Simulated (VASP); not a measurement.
## A VASP study of SiO2 (Cristobalite) (PBE): structure first, properties next

Aim: relax SiO2 (Cristobalite), then compute properties on the relaxed cell. The steps: full relaxation (PBE), second relaxation, density, ELF and potential (PBE), band structure (PBE), total and projected DOS (PBE), response to an electric field (PBE), volume scan with PBE, fit for PBE and total energy, forces and stress (PBE), changed input. The start is a cell from a database of measured crystal structures.

Main program and level: VASP 6.6.1; PBE; plane waves and PAW (Si, O).

The database entry behind the starting cell lists a temperature of 340 K, so it need not match the best structure at ambient conditions.

**1. Set-up**

Before any relaxation, the start is as follows. The structure is tetragonal, space group P4_12_12 (No. 92). The conventional cell has a = 4.982 Å, b = 4.982 Å, c = 6.963 Å, α = 90.00°, β = 90.00°, γ = 90.00°. Si has 4 O at 1.60 to 1.61 Å nearest. Nearest to O lie 2 Si at 1.60 to 1.61 Å. Farther neighbours and most contacts between anions are not listed.

As a file:

```
Si O
1.0
     4.98200    0.00000    0.00000
     0.00000    4.98200    0.00000
     0.00000    0.00000    6.96300
Si O
4 8
Direct
  0.29897 0.29897 0.00000
  0.20103 0.79897 0.25000
  0.70103 0.70103 0.50000
  0.79897 0.20103 0.75000
  0.23989 0.10347 0.17813
  0.39653 0.73989 0.42813
  0.76011 0.89653 0.67813
  0.60347 0.26011 0.92813
  0.73989 0.39653 0.57187
  0.89653 0.76011 0.32187
  0.26011 0.60347 0.07187
  0.10347 0.23989 0.82187
```

**2. Full relaxation (PBE)**

The start need not lie at this functional's minimum. ISIF = 3 frees volume, shape and positions, and EDIFFG sets the threshold on forces and stress at which the search stops. PBE, the usual starting point, adds the gradient of the density.

INCAR reads:

```
SYSTEM = SiO2
PREC = Accurate
ENCUT = 520
EDIFF = 1E-06
NELM = 100
ISMEAR = 0
SIGMA = 0.05
LREAL = .FALSE.
ALGO = Normal
GGA = PE
NBANDS = 44
LORBIT = 11
LWAVE = .FALSE.
LCHARG = .FALSE.
KPAR = 8
IBRION = 2
NSW = 60
ISIF = 3
EDIFFG = -0.01
```

POSCAR reads:

```
SiO2
1.0
    4.9820000000      0.0000000000      0.0000000000
    0.0000000000      4.9820000000      0.0000000000
    0.0000000000      0.0000000000      6.9630000000
Si O
4 8
Direct
    0.2989700000      0.2989700000      0.0000000000
    0.2010300000      0.7989700000      0.2500000000
    0.7010300000      0.7010300000      0.5000000000
    0.7989700000      0.2010300000      0.7500000000
    0.2398900000      0.1034700000      0.1781300000
    0.3965300000      0.7398900000      0.4281300000
    0.7601100000      0.8965300000      0.6781300000
    0.6034700000      0.2601100000      0.9281300000
    0.7398900000      0.3965300000      0.5718700000
    0.8965300000      0.7601100000      0.3218700000
    0.2601100000      0.6034700000      0.0718700000
    0.1034700000      0.2398900000      0.8218700000
```

KPOINTS reads:

```
Automatic mesh
0
Gamma
5 5 4
0 0 0
```

PAW data sets: Si and O (PBE family, release 64).

The run is started by

```bash
$ mpirun -np 8 vasp_std
```

The program printed:

```text
[banner, memory and clock lines left out]
running    8 mpi-ranks, on    1 nodes
 distrk:  each k-point on    1 cores,    8 groups
 distr:  one band on    1 cores,    1 groups

 POSCAR found type information on POSCAR SiO
 POSCAR found :  2 types and      12 ions
|                                                                             |
|           W    W    AA    RRRRR   N    N  II  N    N   GGGG   !!!           |
|           W    W   A  A   R    R  NN   N  II  NN   N  G    G  !!!           |
|           W    W  A    A  R    R  N N  N  II  N N  N  G       !!!           |
|           W WW W  AAAAAA  RRRRR   N  N N  II  N  N N  G  GGG   !            |
|           WW  WW  A    A  R   R   N   NN  II  N   NN  G    G                |
|           W    W  A    A  R    R  N    N  II  N    N   GGGG   !!!           |
|                                                                             |
|     For optimal performance we recommend to set                             |
|       NCORE = 2 up to number-of-cores-per-socket                            |
|     NCORE specifies how many cores store one orbital (NPAR=cpu/NCORE).      |
|     This setting can greatly improve the performance of VASP for DFT.       |
|     The default, NCORE=1 might be grossly inefficient on modern             |
|     multi-core architectures or massively parallel machines. Do your        |
|     Unfortunately you need to use the default for GW and RPA                |
|     calculations (for HF NCORE is supported but not extensively tested      |
|     yet).                                                                   |
|                                                                             |

 LDA part: xc-table for (Slater+PW92), standard interpolation
 POSCAR, INCAR and KPOINTS ok, starting setup
 FFT: planning ... GRIDC
 FFT: planning ... GRID_SOFT
 FFT: planning ... GRID
 WAVECAR not read
 entering main loop
       N       E                     dE             d eps       ncg     rms          rms(c)
DAV:   1     0.410436532855E+03    0.41044E+03   -0.33160E+04  1592   0.133E+03
DAV:   2    -0.763209912250E+02   -0.48676E+03   -0.47113E+03  2032   0.315E+02
DAV:   3    -0.107558034766E+03   -0.31237E+02   -0.31095E+02  1920   0.846E+01
DAV:   4    -0.107972379618E+03   -0.41434E+00   -0.41357E+00  2000   0.107E+01
DAV:   5    -0.107979739506E+03   -0.73599E-02   -0.73548E-02  1932   0.140E+00    0.300E+01
DAV:   6    -0.947976865571E+02    0.13182E+02   -0.49925E+01  1840   0.326E+01    0.142E+01
DAV:   7    -0.947927571509E+02    0.49294E-02   -0.14975E+00  1888   0.508E+00    0.515E+00
DAV:   8    -0.947789330244E+02    0.13824E-01   -0.80761E-02  1928   0.173E+00    0.199E+00
DAV:   9    -0.947902677672E+02   -0.11335E-01   -0.42990E-02  1800   0.120E+00    0.363E-01
DAV:  10    -0.947928609568E+02   -0.25932E-02   -0.41378E-03  1728   0.310E-01    0.111E-01
DAV:  11    -0.947928507720E+02    0.10185E-04   -0.97905E-04  1960   0.164E-01    0.157E-02
DAV:  12    -0.947928639877E+02   -0.13216E-04   -0.27906E-05  1812   0.271E-02    0.153E-02
DAV:  13    -0.947928684172E+02   -0.44295E-05   -0.64971E-06  1656   0.133E-02    0.508E-03
DAV:  14    -0.947928692226E+02   -0.80546E-06   -0.91593E-07  1348   0.553E-03
   1 F= -.94792869E+02 E0= -.94792869E+02  d E =-.947929E+02
 curvature:   0.00 expect dE= 0.000E+00 dE for cont linesearch  0.000E+00
 trial: gam= 0.00000 g(F)=  0.678E-01 g(S)=  0.574E+00 ort = 0.000E+00 (trialstep = 0.100E+01)
 search vector abs. value=  0.642E+00
 bond charge predicted
       N       E                     dE             d eps       ncg     rms          rms(c)
DAV:   1    -0.968999698700E+02   -0.21071E+01   -0.64803E+01  1756   0.455E+01    0.120E+01
DAV:   2    -0.947117005930E+02    0.21883E+01   -0.79366E+00  1896   0.142E+01    0.218E+00
DAV:   3    -0.946738850658E+02    0.37816E-01   -0.32855E-01  1788   0.253E+00    0.140E+00
DAV:   4    -0.946601204068E+02    0.13765E-01   -0.11391E-02  1984   0.554E-01    0.845E-01
DAV:   5    -0.946524959621E+02    0.76244E-02   -0.12719E-02  1860   0.513E-01    0.168E-01
DAV:   6    -0.946525547978E+02   -0.58836E-04   -0.31008E-04  1876   0.904E-02    0.110E-01
DAV:   7    -0.946525616062E+02   -0.68084E-05   -0.10334E-04  1704   0.533E-02    0.680E-03
DAV:   8    -0.946525612635E+02    0.34265E-06   -0.39106E-06  1864   0.104E-02
   2 F= -.94652561E+02 E0= -.94652561E+02  d E =0.140308E+00
[... from here on, the cycles between the ionic steps are left out ...]
   3 F= -.94917091E+02 E0= -.94917091E+02  d E =-.124222E+00
   4 F= -.94917112E+02 E0= -.94917112E+02  d E =-.124243E+00
   5 F= -.94909266E+02 E0= -.94909266E+02  d E =0.784665E-02
   6 F= -.94918948E+02 E0= -.94918948E+02  d E =-.183579E-02
   7 F= -.94919494E+02 E0= -.94919494E+02  d E =-.545489E-03
   8 F= -.94920238E+02 E0= -.94920238E+02  d E =-.128996E-02
   9 F= -.94920593E+02 E0= -.94920593E+02  d E =-.355210E-03
  10 F= -.94920765E+02 E0= -.94920765E+02  d E =-.526918E-03
  11 F= -.94920777E+02 E0= -.94920777E+02  d E =-.538780E-03
  12 F= -.94921169E+02 E0= -.94921169E+02  d E =-.391760E-03
  13 F= -.94922013E+02 E0= -.94922013E+02  d E =-.123593E-02
  14 F= -.94922199E+02 E0= -.94922199E+02  d E =-.142248E-02
  15 F= -.94922364E+02 E0= -.94922364E+02  d E =-.158702E-02
  16 F= -.94922504E+02 E0= -.94922504E+02  d E =-.140473E-03
  17 F= -.94922893E+02 E0= -.94922893E+02  d E =-.528983E-03
  18 F= -.94923532E+02 E0= -.94923532E+02  d E =-.116834E-02
  19 F= -.94924257E+02 E0= -.94924257E+02  d E =-.189334E-02
  20 F= -.94924347E+02 E0= -.94924347E+02  d E =-.198273E-02
  21 F= -.94924496E+02 E0= -.94924496E+02  d E =-.149201E-03
  22 F= -.94924917E+02 E0= -.94924917E+02  d E =-.570274E-03
  23 F= -.94925639E+02 E0= -.94925639E+02  d E =-.129288E-02
  24 F= -.94926572E+02 E0= -.94926572E+02  d E =-.222572E-02
  25 F= -.94926412E+02 E0= -.94926412E+02  d E =-.206526E-02
  26 F= -.94926844E+02 E0= -.94926844E+02  d E =-.249717E-02
  27 F= -.94927155E+02 E0= -.94927155E+02  d E =-.310871E-03
  28 F= -.94927380E+02 E0= -.94927380E+02  d E =-.536130E-03
  29 F= -.94927380E+02 E0= -.94927380E+02  d E =-.536467E-03
  30 F= -.94927455E+02 E0= -.94927455E+02  d E =-.611107E-03
  31 F= -.94927534E+02 E0= -.94927534E+02  d E =-.794759E-04
  32 F= -.94927625E+02 E0= -.94927625E+02  d E =-.170029E-03
  33 F= -.94927715E+02 E0= -.94927715E+02  d E =-.901094E-04
 ZBRENT: can't locate minimum, use default step
 trial-energy change:   -0.000090  1 .order   -0.000092   -0.000099   -0.000085
 step:   1.0891(harm=  1.9820)  dis= 0.00240  next Energy=   -94.927986 (dE=-0.361E-03)
 bond charge predicted
       N       E                     dE             d eps       ncg     rms          rms(c)
DAV:   1    -0.949281567033E+02   -0.44148E-03   -0.19828E-01  1584   0.240E+00    0.173E-01
DAV:   2    -0.949279956187E+02    0.16108E-03   -0.45569E-03  1940   0.345E-01    0.600E-02
DAV:   3    -0.949279298373E+02    0.65781E-04   -0.14991E-04  1872   0.676E-02    0.265E-02
DAV:   4    -0.949279143497E+02    0.15488E-04   -0.39219E-05  1924   0.360E-02    0.787E-03
DAV:   5    -0.949279132705E+02    0.10793E-05   -0.59725E-06  1792   0.130E-02    0.435E-03
DAV:   6    -0.949279131375E+02    0.13301E-06   -0.21342E-07   976   0.255E-03
  34 F= -.94927913E+02 E0= -.94927913E+02  d E =-.288263E-03
 curvature:  -2.49 expect dE=-0.231E-03 dE for cont linesearch -0.550E-04
 trial: gam=-0.14001 g(F)=  0.347E-04 g(S)=  0.583E-04 ort = 0.167E-03 (trialstep = 0.436E+00)
 search vector abs. value=  0.709E-04
 reached required accuracy - stopping structural energy minimisation
```

The job ended after 6.3 min (8 MPI ranks of AMD EPYC 7R43, shared host; peak memory 2.9 GiB).

The logs omit lines about the potential files and the build; timing stands in the text.

Parts of OUTCAR (step 2):

```text
ion  position               nearest neighbor table
   1  0.299  0.299  0.000-   5 1.60  12 1.60  11 1.61   8 1.61   2 3.08   4 3.08   2 3.08   4 3.08

  LATTYP: Found a simple tetragonal cell.
 ALAT       =     4.9820000000
 C/A-ratio  =     1.3976314733

 Subroutine GETGRP returns: Found  8 space group operations
 (whereof  2 operations were pure point group operations)

The static configuration has the point symmetry C_2 .
 The point group associated with its full space group is D_4 .

 Found     18 irreducible k-points:

   k-points           NKPTS =     18   k-points in BZ     NKDIM =     18   number of bands    NBANDS=     44

   dimension x,y,z NGX =    40 NGY =   40 NGZ =   54
   dimension x,y,z NGXF=    80 NGYF=   80 NGZF=  108

   ENCUT  =  520.0 eV  38.22 Ry    6.18 a.u.   9.26  9.26 12.95*2*pi/ulx,y,z

   NELECT =      64.0000    total number of electrons

 k-points in reciprocal lattice and weights: Automatic mesh
   0.00000000  0.00000000  0.00000000       0.010
   0.20000000  0.00000000  0.00000000       0.040
   0.40000000  0.00000000  0.00000000       0.040
   0.20000000  0.20000000  0.00000000       0.040
   0.40000000  0.20000000  0.00000000       0.080
   0.40000000  0.40000000  0.00000000       0.040
   0.00000000  0.00000000  0.25000000       0.020
   0.20000000  0.00000000  0.25000000       0.080
   0.40000000  0.00000000  0.25000000       0.080
[...]
0.40000000  0.20000000  0.50000000       0.080
   0.40000000  0.40000000  0.50000000       0.040

 average (electrostatic) potential at core
       1 -88.1328       2 -88.1328       3 -88.1328       4 -88.1328       5 -73.9224
       6 -73.9224       7 -73.9224       8 -73.9224       9 -73.9224      10 -73.9224
      11 -73.9224      12 -73.9224

 E-fermi :  -0.0399

 k-point     1 :       0.0000    0.0000    0.0000
  band No.  band energies     occupation
    ...
     28      -1.4370      2.00000
     29      -0.9637      2.00000
     30      -0.5424      2.00000
     31      -0.5424      2.00000
     32      -0.2956      2.00000
     33       5.2118      0.00000
     34       8.3593      0.00000
     35       8.3593      0.00000
     36       8.5780      0.00000
     37       8.5780      0.00000
    ...

 k-point     2 :       0.2000    0.0000    0.0000
  band No.  band energies     occupation
    ...
     28      -1.4398      2.00000
     29      -1.0098      2.00000
     30      -0.6846      2.00000
     31      -0.5791      2.00000
     32      -0.4166      2.00000
     33       5.6117      0.00000
     34       8.4539      0.00000
     35       8.4683      0.00000
     36       8.5811      0.00000
     37       8.6884      0.00000
    ...

 k-point     3 :       0.4000    0.0000    0.0000
  band No.  band energies     occupation
    ...
     28      -1.1145      2.00000
     29      -1.0835      2.00000
     30      -0.8503      2.00000
     31      -0.7132      2.00000
     32      -0.6822      2.00000
     33       6.5849      0.00000
     34       7.7876      0.00000
     35       8.7114      0.00000
     36       8.8288      0.00000
     37       8.9749      0.00000
    ...

  Total        0.0274721      0.0274721      0.1139650      0.0000000      0.0000000     -0.0000000
  in kB        0.2397038      0.2397038      0.9943855      0.0000000      0.0000000     -0.0000000
  external PRESSURE =       0.4912644 kB  Pullay stress =       0.0000000 kB

  energy-cutoff  :      520.00
  volume of cell :      183.62
      direct lattice vectors                 reciprocal lattice vectors
     5.087275464 -0.000000000  0.000000000     0.196568872 -0.000000000 -0.000000000
     0.000000000  5.087275464  0.000000000     0.000000000  0.196568872 -0.000000000
     0.000000000  0.000000000  7.095071006    -0.000000000  0.000000000  0.140942916

 POSITION                                       TOTAL-FORCE (eV/Angst)
 -----------------------------------------------------------------------------------
      1.49528      1.49528      0.00000         0.000977      0.000977      0.000000
      1.04835      4.03892      1.77377        -0.000977      0.000977     -0.000000
      3.59199      3.59199      3.54754        -0.000977     -0.000977     -0.000000
      4.03892      1.04835      5.32130         0.000977     -0.000977      0.000000
      1.22849      0.47363      1.23477        -0.009266      0.001053     -0.001403
      2.07001      3.77213      3.00854        -0.001053     -0.009266     -0.001403
      3.85878      4.61365      4.78231         0.009266     -0.001053     -0.001403
      3.01726      1.31515      6.55608         0.001053      0.009266     -0.001403
      3.77213      2.07001      4.08653        -0.009266     -0.001053      0.001403
      4.61365      3.85878      2.31276        -0.001053      0.009266      0.001403
      1.31515      3.01726      0.53899         0.009266      0.001053      0.001403
      0.47363      1.22849      5.86030         0.001053     -0.009266      0.001403
 -----------------------------------------------------------------------------------
    total drift:                                0.000000     -0.000000     -0.000000

  FREE ENERGIE OF THE ION-ELECTRON SYSTEM (eV)
  ---------------------------------------------------
  free  energy   TOTEN  =       -94.9279131375 eV

  energy  without entropy=      -94.9279131375  energy(sigma->0) =      -94.92791314

 reached required accuracy - stopping structural energy minimisation

 total charge
# of ion       s       p       d       tot
------------------------------------------
    1        0.636   0.978   0.000   1.614
    2        0.636   0.978   0.000   1.614
    3        0.636   0.978   0.000   1.614
    4        0.636   0.978   0.000   1.614
    5        1.548   3.692   0.000   5.240
    6        1.548   3.692   0.000   5.240
    7        1.548   3.692   0.000   5.240
    8        1.548   3.692   0.000   5.240
    9        1.548   3.692   0.000   5.240
   10        1.548   3.692   0.000   5.240
   11        1.548   3.692   0.000   5.240
   12        1.548   3.692   0.000   5.240
--------------------------------------------------
tot         14.928  33.450   0.000  48.378

[... 3 further parts left out ...]
```

The gap is read on the k-mesh alone, so it is an upper bound where the band edges lie off the mesh. The run keeps the 8 symmetry operations of its start, so it cannot find a distortion of lower symmetry.

Relaxation path (22 of 34):

```
step  energy less that of the first step (eV)  largest force (eV/Å)  pressure (GPa)  volume (Å³)
   1                                   0.0000                0.4018            6.39       172.82
   3                                  -0.1242                0.1384            0.12       178.62
   4                                  -0.1242                0.1326            0.23       178.51
   6                                  -0.1261                0.0385            0.07       178.72
   7                                  -0.1266                0.0358            0.00       178.88
   9                                  -0.1277                0.0351           -0.05       179.32
  10                                  -0.1279                0.0299            0.10       179.26
  12                                  -0.1283                0.0391            0.16       179.35
  14                                  -0.1293                0.1373            0.26       180.25
  15                                  -0.1295                0.1083            0.23       179.99
  17                                  -0.1300                0.0890            0.20       180.17
  18                                  -0.1307                0.0641            0.16       180.45
  20                                  -0.1315                0.0409            0.02       181.24
  21                                  -0.1316                0.0403            0.01       181.30
  23                                  -0.1328                0.0393           -0.05       181.84
  25                                  -0.1335                0.0918           -0.36       184.00
  26                                  -0.1340                0.0662           -0.25       183.18
  28                                  -0.1345                0.0276           -0.11       183.33
  29                                  -0.1345                0.0534            0.01       183.49
  31                                  -0.1347                0.0208           -0.01       183.40
  32                                  -0.1348                0.0232            0.09       183.39
  34                                  -0.1350                0.0094            0.05       183.62
```

```
conventional cell, symmetrised  before  after  change
                         a (Å)   4.982  5.087  +2.1 %
                         b (Å)   4.982  5.087  +2.1 %
                         c (Å)   6.963  7.095  +1.9 %
              volume (Å³/atom)   14.40  15.30  +6.2 %
```

The atoms that moved most (Å, as changes of fractional coordinates times the final cell):

```
atom      dx      dy      dz  length
  O5   0.008  -0.053  -0.029   0.061
 O12  -0.053   0.008   0.029   0.061
 O11  -0.008  -0.053   0.029   0.061
  O9   0.008   0.053   0.029   0.061
  O6   0.053   0.008  -0.029   0.061
 O10   0.053  -0.008   0.029   0.061
  O7  -0.008   0.053  -0.029   0.061
  O8  -0.053  -0.008  -0.029   0.061
```

The relaxed structure:

```cif
data_structure
_symmetry_space_group_name_H-M 'P 1'
_symmetry_Int_Tables_number 1
_cell_length_a 5.0873
_cell_length_b 5.0873
_cell_length_c 7.0951
_cell_angle_alpha 90.000
_cell_angle_beta 90.000
_cell_angle_gamma 90.000
_cell_volume 183.62
loop_
_atom_site_label
_atom_site_type_symbol
_atom_site_fract_x
_atom_site_fract_y
_atom_site_fract_z
_atom_site_occupancy
Si1 Si 0.29393 0.29393 0.00000 1
Si2 Si 0.20607 0.79393 0.25000 1
Si3 Si 0.70607 0.70607 0.50000 1
Si4 Si 0.79393 0.20607 0.75000 1
O5 O 0.24148 0.09310 0.17403 1
O6 O 0.40690 0.74148 0.42403 1
O7 O 0.75852 0.90690 0.67403 1
O8 O 0.59310 0.25852 0.92403 1
O9 O 0.74148 0.40690 0.57597 1
O10 O 0.90690 0.75852 0.32597 1
O11 O 0.25852 0.59310 0.07597 1
O12 O 0.09310 0.24148 0.82597 1
```

This step gave:

```
electrons                       : 64
bands                           : 44
irreducible k-points            : 18
symmetry operations             : 8
free energy (TOTEN)             : -94.9279 eV
Fermi energy                    : -0.0399 eV
pressure                        : 0.04913 GPa
metallic                        : no
valence top at k                : 0, 0, 0
conduction bottom at k          : 0, 0, 0
least direct gap at k           : 0, 0, 0
SCF cycles over all ionic steps : 205
gap on the k-mesh               : 5.507 eV
least direct gap on the k-mesh  : 5.507 eV
```

It ends with a largest force of 0.009 eV/Å and a pressure of 0.05 GPa. The volume lies +6.2 % from that of the database's start.

(Continued in part 2 of 7.)

[Lines on the potential files, build, host, timing and source positions are cut from VASP's logs without a mark.]

[Logs are printed without paths, hosts, clocks, repeated set-up lines and the standing remarks that a program may print on its own settings, such as how far it seeks lower states.]

[Hosts, paths, dates, database ids (printed as entryN), source tags and the programs' standing remarks are cut or masked in the printed files.]

[A measured line is paired with the nearest computed mode of its activity, which favours agreement.]

[In band tables of VASP the shares of atoms and orbitals are scaled to a sum of 1 inside the atoms' spheres.]
